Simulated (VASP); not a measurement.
OSZICAR of a VASP run on HgS (zinc blende):

### OSZICAR
```
       N       E                     dE             d eps       ncg     rms          rms(c)
DAV:   1     0.117431019601E+03    0.11743E+03   -0.88090E+03  1222   0.125E+03
DAV:   2     0.998310308339E+00   -0.11643E+03   -0.11005E+03  1367   0.288E+02
DAV:   3    -0.432642243230E+01   -0.53247E+01   -0.52952E+01  1497   0.631E+01
DAV:   4    -0.436958459062E+01   -0.43162E-01   -0.43153E-01  1337   0.590E+00
DAV:   5    -0.437026651147E+01   -0.68192E-03   -0.68191E-03  1482   0.734E-01    0.955E+00
DAV:   6    -0.392902694596E+01    0.44124E+00   -0.91955E-01  1820   0.146E+01    0.738E+00
DAV:   7    -0.392522977423E+01    0.37972E-02   -0.18354E-01  1247   0.350E+00    0.351E+00
DAV:   8    -0.392516412165E+01    0.65653E-04   -0.20284E-02  1337   0.209E+00    0.309E-01
DAV:   9    -0.392492912357E+01    0.23500E-03   -0.31248E-03  1407   0.931E-01    0.994E-02
DAV:  10    -0.392505059315E+01   -0.12147E-03   -0.35208E-04  1277   0.223E-01    0.822E-02
DAV:  11    -0.392508367977E+01   -0.33087E-04   -0.42727E-05  1432   0.632E-02    0.704E-02
DAV:  12    -0.392512099923E+01   -0.37319E-04   -0.58307E-05  1242   0.546E-02    0.222E-02
DAV:  13    -0.392512375236E+01   -0.27531E-05   -0.77866E-06  1372   0.242E-02    0.718E-03
DAV:  14    -0.392512409553E+01   -0.34318E-06   -0.99686E-07  1292   0.797E-03    0.307E-03
DAV:  15    -0.392512412993E+01   -0.34398E-07   -0.32506E-07  1277   0.466E-03
   1 F= -.39251241E+01 E0= -.39251868E+01  d E =0.188159E-03
```

Question: Which electronic solver shows in the log?

Answer: It is blocked Davidson (ALGO = Normal, or the opening steps of other solvers). The INCAR had ALGO = Normal.

Question: Can the final energy be trusted as converged?

Answer: Self-consistency was reached. It stopped with EDIFF = 1E-7, NELM = 100 (revPBE GGA, plane waves, VASP's PBE PAW potentials (set 64)).

The compound is HgS in the zinc blende structure, metacinnabar; cinnabar is the stable form. This cell is one point of a volume scan, at 0.97 of the reference volume.
